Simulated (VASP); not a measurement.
# Si (a cell with a defect) in VASP: a series of runs

The runs below take Si (a cell with a defect) through single point, with PBE+D3(BJ).

Everything below comes from runs of VASP 6.6.1. Logs are shortened: lines on timing, memory, paths and dates and some standing lists are left out, and cuts for length are marked.

## (1) The cell of the first run

The cell holds a defect, 17 atoms: a = 7.679 Å, b = 7.679 Å, c = 7.679 Å, α = 60.00°, β = 60.00°, γ = 60.00°.

## (2) Single point, PBE+D3(BJ)

The input, INCAR:

```
  PREC = Accurate
  ENCUT = 520
  EDIFF = 1E-6
  ISMEAR = 0
  SIGMA = 0.05
  LREAL = Auto
  LASPH = T
  NELM = 80
  ALGO = Normal
  ISIF = 2
  LWAVE = F
  LCHARG = T
  GGA = PE
  IVDW = 12
  LELF = T
  LVHAR = T
  NBANDS = 48
```

The input, KPOINTS:

```
regular mesh
0
Gamma
  2 2 2
```

The input, POSCAR:

```
Si
1.0
    0.0000000000      5.4300000000      5.4300000000
    5.4300000000      0.0000000000      5.4300000000
    5.4300000000      5.4300000000      0.0000000000
Si
17
Direct
    0.0081191529     -0.0029215470     -0.0016558011
    0.1243269797      0.1205586556      0.1309056169
    0.0036674954     -0.0098492634      0.5029914365
    0.1412394107      0.1203742173      0.6194022099
   -0.0059177716      0.4942498158      0.0182737569
    0.1249597606      0.6248360037      0.1303733886
    0.0041205341      0.5039986188      0.5023792818
    0.1184799263      0.6186480663      0.6447325967
    0.4966903315     -0.0030096685     -0.0014980663
    0.6326567219      0.1326753223      0.1023764273
    0.5096109576      0.0092177716      0.4714689687
    0.6194832413      0.1200104972      0.6193734807
    0.4971874770      0.5081928177     -0.0022425414
    0.6204019337      0.6245746777      0.1304479742
    0.4899253223      0.5039221915      0.5025755985
    0.6205522099      0.6408507366      0.6188665746
    0.7618465009      0.2611988029      0.7152255064
```

Potentials or basis: VASP PAW PBE potentials, release 64 (Si).

Started as:

```console
$ cat potpaw_PBE.64/Si/POTCAR > POTCAR
$ mpirun -np 1 vasp_std > vasp.out
```

OUTCAR:

```text
PREC = Accurate
   ENCUT = 520
   EDIFF = 1E-6
   ISMEAR = 0
   LREAL = Auto
   LASPH = T
   NELM = 80
   ISIF = 2
   GGA = PE
   IVDW = 12
 IVDW          = 12

 ion  position               nearest neighbor table
   1  0.008  0.997  0.998-   6 2.33   2 2.33  10 2.36   4 2.38  17 2.88
   2  0.124  0.121  0.131-   3 2.33   1 2.33   9 2.34   5 2.34
   3  0.004  0.990  0.503-   8 2.33   2 2.33  12 2.41   4 2.41  17 2.63
   4  0.141  0.120  0.619-  11 2.32   1 2.38  17 2.39   7 2.41   3 2.41
   5  0.994  0.494  0.018-   8 2.34   6 2.34   2 2.34  14 2.34
   6  0.125  0.625  0.130-   7 2.33  13 2.33   1 2.33   5 2.34
   7  0.004  0.504  0.502-   8 2.33   6 2.33  16 2.41   4 2.41  17 2.64
   8  0.118  0.619  0.645-   7 2.33  15 2.33   3 2.33   5 2.34
   9  0.497  0.997  0.999-   2 2.34  14 2.34  10 2.36  12 2.38  17 2.88
  10  0.633  0.133  0.102-  11 2.31   1 2.36  13 2.36   9 2.36  17 2.43
  11  0.510  0.009  0.471-  10 2.31  16 2.32   4 2.32  12 2.32
  12  0.619  0.120  0.619-  11 2.32   9 2.38  17 2.39  15 2.41   3 2.41
  13  0.497  0.508  0.998-   6 2.33  14 2.34  10 2.36  16 2.38  17 2.88
  14  0.620  0.625  0.130-  15 2.33  13 2.34   9 2.34   5 2.34
  15  0.490  0.504  0.503-   8 2.33  14 2.33  16 2.41  12 2.41  17 2.64
  16  0.621  0.641  0.619-  11 2.32  13 2.38  17 2.39   7 2.41  15 2.41
  17  0.762  0.261  0.715-   4 2.39  12 2.39  16 2.39  10 2.43   3 2.63  15 2.64   7 2.64   9 2.88
                             1 2.88  13 2.88

  LATTYP: Found a face centered cubic cell.
 ALAT       =    10.8600000000

  Lattice vectors:

 A1 = (   0.0000000000,   5.4300000000,   5.4300000000)
 A2 = (   5.4300000000,   0.0000000000,   5.4300000000)
 A3 = (   5.4300000000,   5.4300000000,   0.0000000000)

Analysis of symmetry for initial positions (statically):
=====================================================================
 Subroutine PRICEL returns:
 Original cell was already a primitive cell.

 Routine SETGRP: Setting up the symmetry group for a
 face centered cubic supercell.

 Subroutine GETGRP returns: Found  1 space group operations
 (whereof  1 operations were pure point group operations)
 out of a pool of 48 trial point group operations.

The static configuration has the point symmetry C_1 .

Analysis of symmetry for dynamics (positions and initial velocities):
=====================================================================
 Subroutine PRICEL returns:
 Original cell was already a primitive cell.

 Routine SETGRP: Setting up the symmetry group for a
 face centered cubic supercell.

 Subroutine GETGRP returns: Found  1 space group operations
[... 123 lines left out ...]
   ISYM   =      2    0-nonsym 1-usesym 2-fastsym
   POTIM  = 0.5000    time-step for ionic-motion
   TEBEG  =    0.0;   TEEND  =   0.0 temperature during run
   PSTRESS=    0.0 pullay stress
   NELECT =      68.0000    total number of electrons
   NUPDOWN=      -1.0000    fix difference up-down
   EMIN   =  10.00;   EMAX   =-10.00  energy-range for DOS
   EFERMI =   0.00;   METHOD = LEGACY
   ISMEAR =     0;   SIGMA  =   0.05  broadening in eV -4-tet -1-fermi 0-gaus
   EFERMI_NEDOS =   21; number of points for ismear=-14 and -15
   IALGO  =     38    algorithm
   IMIX   =      4    mixing-type and parameters
     AMIX     =   0.40;   BMIX     =  1.00
     AMIX_MAG =   1.60;   BMIX_MAG =  1.00
  volume/ion in A,a.u.               =      18.84       127.11
  Fermi-wavevector in a.u.,A,eV,Ry     =   0.976715  1.845724 12.979587  0.953973
  Thomas-Fermi vector in A             =   2.107356
   LORBIT       =      0    0 simple, 1 ext, 2 COOP (PROOUT), +10 PAW based schemes
   GGA     = PE    functional components
   LHFCALC =     F    Hartree Fock is set to
   AEXX    =    0.0000 exact exchange contribution
   IVDW    =    12    specifies the selected vdW correction
   LEPSILON=     F    determine dielectric tensor
   LRPA    =     F    only Hartree local field effects (RPA)
 non-spin polarized calculation
 Gauss-broadening in eV      SIGMA  =   0.05
  energy-cutoff  :      520.00
  volume of cell :      320.21
 maximum number of plane-waves:      8646
 NGX is ok and might be reduce to    60
   NGX = 29   NGY = 29   NGZ = 29

 number of electron      67.9999999 magnetization

 Free energy of the ion-electron system (eV)
  ---------------------------------------------------
  ext. energy  EPLUGINS =         0.00000000
  ---------------------------------------------------
  free energy    TOTEN  =       -87.93851085 eV

  energy without entropy =      -87.92856344  energy(sigma->0) =      -87.93353715

 E-fermi :   6.8975     XC(G=0):  -9.6783

 val. band max:        6.7317408096   @ k =   0.0000   0.0000   0.0000
 cond. band min:       6.9119849309   @ k =   0.5000   0.5000   0.0000
 fundamental gap:      0.1802441213
 Fermi energy:         6.8974823349

 k-point     1 :       0.0000    0.0000    0.0000
  band No.  band energies     occupation
      1      -6.3080      2.00000
      2      -3.7980      2.00000
      3      -3.6336      2.00000
      4      -3.6333      2.00000
      5      -3.5653      2.00000
      6      -2.7794      2.00000
[... 381 lines left out ...]
     45      10.1252      0.00000
     46      10.2538      0.00000
 [bands above 46 left out]

------------------------ aborting loop because EDIFF is reached ----------------------------------------

 Edisp (eV)   -5.64365

 E8    (eV) :    -2.3347

  FORCE on cell =-STRESS in cart. coord.  units (eV):
  Direction    XX          YY          ZZ          XY          YZ          ZX
  --------------------------------------------------------------------------------------
  -------------------------------------------------------------------------------------
  Total       4.48555     4.44559     4.43421    -0.17522     0.17471     0.15801
  in kB      22.44380    22.24386    22.18695    -0.87671     0.87417     0.79060
  external pressure =       22.29 kB  Pullay stress =        0.00 kB

 VOLUME and BASIS-vectors are now :
 -----------------------------------------------------------------------------
  energy-cutoff  :      520.00
  volume of cell :      320.21
      direct lattice vectors                 reciprocal lattice vectors
     0.000000000  5.430000000  5.430000000    -0.092081031  0.092081031  0.092081031
     5.430000000  0.000000000  5.430000000     0.092081031 -0.092081031  0.092081031
     5.430000000  5.430000000  0.000000000     0.092081031  0.092081031 -0.092081031

 POSITION                                       TOTAL-FORCE (eV/Angst)
 -----------------------------------------------------------------------------------
     10.83514      5.46510      5.45822         0.011904     -0.016485     -0.002228
      1.36545      1.38591      1.32973        -0.012537     -0.014525      0.028401
      8.10776      2.75116      5.39643         0.006916     -0.029086      0.026492
      4.01699      4.13028      1.42056         0.003327     -0.054042     -0.022440
      2.78300      5.49709      8.08164        -0.050807     -0.050488      0.035440
      4.10079      1.38646      4.07139        -0.022078     -0.023786      0.011237
[... 9 lines left out ...]
      6.84026      6.73004      6.84942        -0.050399      0.008106     -0.020792
      5.30198      8.02050      5.55514         0.095924      0.088778     -0.097544
 -----------------------------------------------------------------------------------
    total drift:                                0.000106     -0.002968      0.001264

  FREE ENERGIE OF THE ION-ELECTRON SYSTEM (eV)
  ---------------------------------------------------
  free  energy   TOTEN  =       -93.5821641116 eV

  energy  without entropy=      -93.5722167023  energy(sigma->0) =      -93.57719041
```

OSZICAR:

```text
N       E                     dE             d eps       ncg     rms          rms(c)
DAV:   1     0.164365795977E+03    0.16437E+03   -0.26111E+04   768   0.117E+03
DAV:   2    -0.743419293707E+02   -0.23871E+03   -0.22587E+03   936   0.171E+02
DAV:   3    -0.892223181111E+02   -0.14880E+02   -0.14484E+02   984   0.376E+01
DAV:   4    -0.895411625246E+02   -0.31884E+00   -0.31726E+00   952   0.682E+00
DAV:   5    -0.895486684380E+02   -0.75059E-02   -0.74988E-02   968   0.100E+00    0.146E+01
DAV:   6    -0.883948210188E+02    0.11538E+01   -0.88448E-01   896   0.281E+00    0.886E+00
DAV:   7    -0.879289686940E+02    0.46585E+00   -0.12247E+00   920   0.326E+00    0.838E-01
DAV:   8    -0.879359720111E+02   -0.70033E-02   -0.61426E-02   888   0.893E-01    0.432E-01
DAV:   9    -0.879374771297E+02   -0.15051E-02   -0.60355E-03   920   0.265E-01    0.194E-01
DAV:  10    -0.879382817848E+02   -0.80466E-03   -0.91016E-04   880   0.106E-01    0.872E-02
DAV:  11    -0.879384947728E+02   -0.21299E-03   -0.24015E-04   920   0.583E-02    0.218E-02
DAV:  12    -0.879385082571E+02   -0.13484E-04   -0.16044E-05   944   0.152E-02    0.856E-03
DAV:  13    -0.879385108390E+02   -0.25819E-05   -0.44272E-06   920   0.751E-03    0.201E-03
DAV:  14    -0.879385108530E+02   -0.13973E-07   -0.22318E-07   568   0.189E-03
   1 F= -.93582164E+02 E0= -.93577190E+02  d E =-.994741E-02
```

stdout:

```text
POSCAR found type information on POSCAR Si
 POSCAR found :  1 types and      17 ions
 scaLAPACK will be used
 LDA part: xc-table for (Slater+PW92), standard interpolation
 POSCAR, INCAR and KPOINTS ok, starting setup
 FFT: planning ... GRIDC
 FFT: planning ... GRID_SOFT
 FFT: planning ... GRID
 WAVECAR not read
 entering main loop
```

Run time: 2.7 min. Hardware: 1 thread of AMD EPYC 9R45 (Zen 5), shared host; peak memory 0.44 GiB.

What came out:

* Free energy: -93.5822 eV
* Pressure: 2.2 GPa
* Largest force: 0.163 eV/Å
* Band gap on the k mesh: zero (band 34 reaches 6.91 eV, above the bottom of band 35 at 6.73 eV)
* Dispersion energy per atom: -0.332 eV

Forces on the atoms (eV/Å):
```
Si   0.012 -0.016 -0.002
Si  -0.013 -0.015  0.028
Si   0.007 -0.029  0.026
Si   0.003 -0.054 -0.022
Si  -0.051 -0.050  0.035
Si  -0.022 -0.024  0.011
Si  -0.022 -0.022 -0.010
Si  -0.045 -0.045  0.054
Si   0.002  0.003  0.015
Si   0.066  0.066 -0.075
Si   0.061  0.059 -0.044
Si   0.014  0.018  0.051
Si  -0.015  0.013 -0.003
Si  -0.013 -0.011  0.028
Si  -0.031  0.010  0.025
Si  -0.050  0.008 -0.021
Si   0.096  0.089 -0.098
```

Stress tensor (GPa, compression positive):
```
 2.24 -0.09  0.08
-0.09  2.22  0.09
 0.08  0.09  2.22
```

Levels at points of the mesh, in eV from the Fermi level:
```
           k point  band 32  band 33  band 34  band 35  band 36  band 37
(0.00, 0.00, 0.00)    -0.79    -0.79    -0.36    -0.17    -0.17     0.08
(0.50, 0.00, 0.00)    -1.44    -1.32    -0.29     0.40     0.68     0.84
(0.00, 0.50, 0.00)    -1.44    -1.32    -0.29     0.40     0.69     0.84
(0.00, 0.00, 0.50)    -1.40    -1.40    -0.35     0.45     0.46     1.01
(0.50, 0.50, 0.50)    -1.44    -1.33    -0.29     0.40     0.68     0.85
(0.50, 0.50, 0.00)    -1.86    -0.96     0.01     0.64     1.05     1.12
(0.00, 0.50, 0.50)    -1.86    -0.96     0.02     0.64     1.05     1.12
(0.50, 0.00, 0.50)    -1.86    -0.96     0.02     0.64     1.05     1.12
```

Caveat: the k points lie up to 0.50 Å⁻¹ apart.

## (3) Single point, PBE+D3(BJ)

The input, INCAR:

```
SYSTEM = Si
PREC = Accurate ; ENCUT = 520
EDIFF = 1E-7 ; ISMEAR = 0
SIGMA = 0.05 ; LREAL = Auto
LASPH = .True. ; NELM = 80
ALGO = Normal ; ISIF = 2
LWAVE = .False. ; LCHARG = .True.
GGA = PE ; IVDW = 12
LELF = .True. ; LVHAR = .True.
NBANDS = 48
```

The input, KPOINTS:

```
regular mesh
0
Gamma
  2 2 2
  0 0 0
```

The input, POSCAR:

```
Si
1.0
    0.0000000000      5.4300000000      5.4300000000
    5.4300000000      0.0000000000      5.4300000000
    5.4300000000      5.4300000000      0.0000000000
Si
17
Direct
    0.0128950276     -0.0042576427     -0.0035506446
    0.1238805709      0.1159870166      0.1364356354
    0.0045155617     -0.0167846225      0.5081032228
    0.1509954880      0.1164337937      0.6186962247
   -0.0105573665      0.4894802026      0.0322965930
    0.1245440147      0.6243478821      0.1357406998
    0.0050833333      0.5049616022      0.5074995396
    0.1138805709      0.6141026703      0.6583730203
    0.4952241252     -0.0043055249     -0.0035651934
    0.6428462247      0.1428499079      0.0717863720
    0.5178267035      0.0173125230      0.4470101289
    0.6145711786      0.1160400552      0.6185934622
    0.4959142726      0.5130687845     -0.0045319521
    0.6158999079      0.6241465009      0.1357949355
    0.4827769797      0.5049289134      0.5076246777
    0.6164748619      0.6504295580      0.6176337937
    0.7759999079      0.2748017495      0.6728925414
```

Potentials or basis: VASP PAW PBE potentials, release 64 (Si).

Started as:

```console
$ cat potpaw_PBE.64/Si/POTCAR > POTCAR
$ mpirun -np 1 vasp_std > vasp.out
```

OUTCAR:

```text
SYSTEM = Si
   PREC = Accurate
   ENCUT = 520
   EDIFF = 1E-7
   ISMEAR = 0
   LREAL = Auto
   LASPH = .True.
   NELM = 80
   ISIF = 2
   GGA = PE
   IVDW = 12
 IVDW          = 12

 ion  position               nearest neighbor table
   1  0.013  0.996  0.996-   2 2.33   6 2.33  10 2.34   4 2.37  17 3.06
   2  0.124  0.116  0.136-   1 2.33   9 2.33   3 2.33   5 2.35
   3  0.005  0.983  0.508-   8 2.32   2 2.33  12 2.45   4 2.45  17 2.53
   4  0.151  0.116  0.619-  11 2.32   1 2.37  17 2.40   7 2.44   3 2.45
   5  0.989  0.489  0.032-   8 2.34   6 2.35   2 2.35  14 2.35
   6  0.125  0.624  0.136-   1 2.33  13 2.33   7 2.33   5 2.35
   7  0.005  0.505  0.507-   8 2.32   6 2.33   4 2.44  16 2.44  17 2.54
[... 619 lines left out ...]
  Total       3.70766     3.59840     3.56014    -0.90983     0.90310     0.89838
  in kB      18.55157    18.00488    17.81345    -4.55239     4.51873     4.49510
  external pressure =       18.12 kB  Pullay stress =        0.00 kB

 VOLUME and BASIS-vectors are now :
 -----------------------------------------------------------------------------
  energy-cutoff  :      520.00
  volume of cell :      320.21
      direct lattice vectors                 reciprocal lattice vectors
     0.000000000  5.430000000  5.430000000    -0.092081031  0.092081031  0.092081031
     5.430000000  0.000000000  5.430000000     0.092081031 -0.092081031  0.092081031
     5.430000000  5.430000000  0.000000000     0.092081031  0.092081031 -0.092081031

 POSITION                                       TOTAL-FORCE (eV/Angst)
 -----------------------------------------------------------------------------------
     10.81760      5.48074      5.47690         0.004376     -0.045355      0.007450
      1.37066      1.41352      1.30248        -0.026027     -0.016744      0.026900
      8.09786      2.78352      5.36338        -0.035165     -0.014407      0.025995
      3.99176      4.17943      1.45214        -0.004820     -0.140926     -0.020448
      2.83325      5.54804      8.03055        -0.065370     -0.068638      0.051518
      4.12728      1.41335      4.06648        -0.020564     -0.018324      0.026961
[... 9 lines left out ...]
      6.88558      6.70121      6.87929        -0.136645      0.003722     -0.018253
      5.14598      7.86749      5.70585         0.279765      0.269103     -0.254125
 -----------------------------------------------------------------------------------
    total drift:                                0.005719      0.003622     -0.002033

  FREE ENERGIE OF THE ION-ELECTRON SYSTEM (eV)
  ---------------------------------------------------
  free  energy   TOTEN  =       -93.4115348922 eV

  energy  without entropy=      -93.4012138250  energy(sigma->0) =      -93.40637436
```

stdout:

```text
POSCAR found type information on POSCAR Si
 POSCAR found :  1 types and      17 ions
 scaLAPACK will be used
 LDA part: xc-table for (Slater+PW92), standard interpolation
 POSCAR, INCAR and KPOINTS ok, starting setup
 FFT: planning ... GRIDC
 FFT: planning ... GRID_SOFT
 FFT: planning ... GRID
 WAVECAR not read
 entering main loop
```

Wall time 2.9 min (1 thread of AMD EPYC 9R45 (Zen 5), shared host); peak memory 0.43 GiB.

What came out:

```yaml
Free_energy: -93.4115 eV
Pressure: 1.8 GPa
Largest_force: 0.464 eV/Å
Band_gap_on_the_k_mesh: zero (band 34 reaches 6.87 eV, above the bottom of band 35 at 6.76 eV)
Dispersion_energy_per_atom: -0.332 eV
```

Forces in eV/Å, atoms in the order of the input:
```
Si   0.004 -0.045  0.007
Si  -0.026 -0.017  0.027
Si  -0.035 -0.014  0.026
Si  -0.005 -0.141 -0.020
Si  -0.065 -0.069  0.052
Si  -0.021 -0.018  0.027
Si  -0.014 -0.020  0.027
Si  -0.057 -0.059  0.067
Si   0.000 -0.001  0.038
Si   0.101  0.102 -0.110
Si   0.061  0.058 -0.049
Si  -0.004  0.004  0.120
Si  -0.050  0.003  0.008
Si  -0.015 -0.026  0.024
Si  -0.016 -0.029  0.029
Si  -0.137  0.004 -0.018
Si   0.280  0.269 -0.254
```

Levels at points of the mesh, in eV from the Fermi level:
```csv
k point,band 32,band 33,band 34,band 35,band 36,band 37
"(0.00, 0.00, 0.00)",-0.75,-0.75,-0.50,-0.09,-0.07,0.15
"(0.50, 0.00, 0.00)",-1.41,-1.07,-0.12,0.15,0.78,0.87
"(0.00, 0.50, 0.00)",-1.41,-1.07,-0.12,0.14,0.78,0.87
"(0.00, 0.00, 0.50)",-1.35,-1.35,-0.33,0.39,0.41,1.13
"(0.50, 0.50, 0.50)",-1.41,-1.08,-0.13,0.15,0.78,0.86
"(0.50, 0.50, 0.00)",-1.79,-0.85,0.01,0.47,1.18,1.32
"(0.00, 0.50, 0.50)",-1.79,-0.86,0.02,0.47,1.18,1.32
"(0.50, 0.00, 0.50)",-1.79,-0.85,0.01,0.47,1.18,1.32
```

Caveat: the k points lie up to 0.50 Å⁻¹ apart.

[end of part 1 of 2]
